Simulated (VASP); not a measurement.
Calculation: PBE GGA, VASP's PBE PAW potentials (set 64) (plane waves; VASP 6.6.1).

VASP input:

INCAR:
```
! general
SYSTEM   =  Sb
PREC     =  Accurate
ENCUT    =  300
LREAL    =  .FALSE.
LASPH    =  .TRUE.

! electronic loop
EDIFF    =  1E-6
NELM     =  100
ALGO     =  Normal
LMAXMIX  =  4

! smearing
ISMEAR   =  -1
SIGMA    =  0.1

! functional
GGA      =  PE

! ions
ISIF     =  2

! output
LWAVE    =  .FALSE.
LCHARG   =  .FALSE.
```

### POSCAR
```
Sb
3.7236320
  0.5684420480   0.3281900574   1.0000000000
 -0.5684420480   0.3281900574   1.0000000000
  0.0000000000  -0.6563803835   1.0000000000
Sb
2
Direct
  0.2682600000   0.2682600000   0.2682600000
  0.7317400000   0.7317400000   0.7317400000
```

### KPOINTS
```
kpoints
0
gamma
 6 6 6
0 0 0
```

POTCAR, in this order: Sb (PBE.64 set). Program: vasp_std.

Output of the run:

### OUTCAR
```
 ion  position               nearest neighbor table
   1  0.268  0.268  0.268-   2 2.84   2 2.84   2 2.84   2 3.34   2 3.34   2 3.34
   2  0.732  0.732  0.732-   1 2.84   1 2.84   1 2.84   1 3.34   1 3.34   1 3.34
  LATTYP: Found a trigonal (rhomboedric) cell.
 ALAT       =     4.4541162004
 COS(alpha) =     0.5483387745
 Subroutine PRICEL returns:
 Original cell was already a primitive cell.
 Subroutine GETGRP returns: Found 12 space group operations
The static configuration has the point symmetry D_3d.
The dynamic configuration has the point symmetry D_3d.
 Subroutine INISYM returns: Found 12 space group operations
 Subroutine IBZKPT returns following result:
 Found     32 irreducible k-points:

 Following reciprocal coordinates:
            Coordinates               Weight
  0.000000  0.000000  0.000000      1.000000
  0.166667  0.000000 -0.000000      6.000000
  0.333333  0.000000 -0.000000      6.000000
  0.500000  0.000000 -0.000000      3.000000
  0.166667  0.166667 -0.000000      6.000000
  0.333333  0.166667 -0.000000     12.000000
  0.500000  0.166667 -0.000000     12.000000
 -0.333333  0.166667  0.000000     12.000000
...
```

OSZICAR:
```
       N       E                     dE             d eps       ncg     rms          rms(c)
DAV:   1     0.240868166024E+02    0.24087E+02   -0.26678E+03   576   0.556E+02
DAV:   2    -0.725250907327E+01   -0.31339E+02   -0.30237E+02   846   0.101E+02
DAV:   3    -0.818097727464E+01   -0.92847E+00   -0.92426E+00   704   0.210E+01
DAV:   4    -0.818818656387E+01   -0.72093E-02   -0.72029E-02   711   0.210E+00
DAV:   5    -0.818822916208E+01   -0.42598E-04   -0.42596E-04   680   0.154E-01    0.333E+00
DAV:   6    -0.818316846328E+01    0.50607E-02   -0.34271E-03   650   0.460E-01    0.204E+00
DAV:   7    -0.818078786005E+01    0.23806E-02   -0.81951E-03   620   0.713E-01    0.669E-02
DAV:   8    -0.818087375821E+01   -0.85898E-04   -0.20148E-04   627   0.108E-01    0.213E-02
DAV:   9    -0.818090007453E+01   -0.26316E-04   -0.38236E-05   622   0.459E-02    0.849E-03
DAV:  10    -0.818090103677E+01   -0.96224E-06   -0.34020E-06   675   0.126E-02
   1 F= -.81809010E+01 E0= -.81762174E+01  d E =-.936733E-02
```

File OUTCAR:
```
------------------------ aborting loop because EDIFF is reached ----------------------------------------
  FORCE on cell =-STRESS in cart. coord.  units (eV):
  Direction    XX          YY          ZZ          XY          YZ          ZX
  --------------------------------------------------------------------------------------
  Total        2.5310567      2.5310563      2.1109686     -0.0000000     -0.0000002      0.0000000
  in kB       70.1696337     70.1696241     58.5233418     -0.0000000     -0.0000052      0.0000000
  external PRESSURE =      66.2875332 kB  Pullay stress =       0.0000000 kB
  volume of cell :       57.79
      direct lattice vectors                 reciprocal lattice vectors
     2.116669000  1.222059000  3.723632000     0.236220212  0.136381812  0.089518346
    -2.116669000  1.222059000  3.723632000    -0.236220212  0.136381812  0.089518346
     0.000000000 -2.444119000  3.723632000     0.000000000 -0.272763625  0.089518310
 POSITION                                       TOTAL-FORCE (eV/Angst)
 -----------------------------------------------------------------------------------
      0.00000     -0.00000      2.99670         0.000000      0.000000     -0.633361
      0.00000     -0.00000      8.17419         0.000000     -0.000000      0.633361
 -----------------------------------------------------------------------------------
    total drift:                                0.000000      0.000000     -0.000000
  FREE ENERGIE OF THE ION-ELECTRON SYSTEM (eV)
  ---------------------------------------------------
  free  energy   TOTEN  =        -8.1809010368 eV

  energy  without entropy=       -8.1715337102  energy(sigma->0) =       -8.17621737
```
(Selected blocks of OUTCAR.)

**OUTCAR**
```
 val. band max:        7.6620882379   @ k =   0.5000   0.0000  -0.0000

 cond. band min:       8.0419516446   @ k =   0.3333   0.1667   0.1667


 Fermi energy:         7.9543082297

 k-point     1 :       0.0000    0.0000    0.0000
  band No.  band energies     occupation
      1      -5.2646      2.00000
      2       3.3242      2.00000
      3       5.6842      2.00000
      4       5.9615      2.00000
      5       5.9615      2.00000
      6       9.7805      0.00000
      7      10.5827      0.00000
      8      10.5827      0.00000
      9      12.9938      0.00000

 k-point     2 :       0.1667    0.0000   -0.0000
  band No.  band energies     occupation
      1      -4.9427      2.00000
      2       1.9630      2.00000
      3       5.7002      2.00000
      4       5.8622      2.00000
      5       6.4760      2.00000
      6       9.6300      0.00000
      7       9.9301      0.00000
      8       9.9760      0.00000
      9      12.3158      0.00000

 k-point     3 :       0.3333    0.0000   -0.0000
  band No.  band energies     occupation
      1      -3.9966      2.00000
      2      -0.2717      2.00000
      3       5.7224      2.00000
      4       5.7307      2.00000
      5       7.0488      1.99977
      6       8.5675      0.00433
      7       8.6919      0.00125
      8       8.9275      0.00012
      9      13.4663      0.00000

 k-point     4 :       0.5000    0.0000   -0.0000
  band No.  band energies     occupation
      1      -2.7987      2.00000
      2      -1.9623      2.00000
      3       5.6801      2.00000
      4       5.8318      2.00000
      5       7.6056      1.94062
      6       7.6621      1.89787
      7       8.0918      0.40375
      8       8.4823      0.01014
      9      15.3834      0.00000

 k-point     5 :       0.1667    0.1667   -0.0000
  band No.  band energies     occupation
      1      -4.8609      2.00000
      2       1.9543      2.00000
      3       4.9593      2.00000
...
```

Unless said otherwise, spin-orbit coupling is left out, though it shifts the bands of the heavy elements here.

The structure comes from a computed database's Sb entry; how it stands against other phases isn't given here. The entry's lattice was scaled by 0.98 on purpose, which makes the volume 5.9 % smaller, and the cell and atoms were held fixed, so the pressure and forces are those of a compressed crystal. The band maximum and minimum in the output don't bound a gap: band 6 is mostly filled at one k-point and empty at others, so the run gives a metal. The k-mesh is coarse (spacing up to 0.30 per Å, 2π included), so the numbers may not be converged in it.
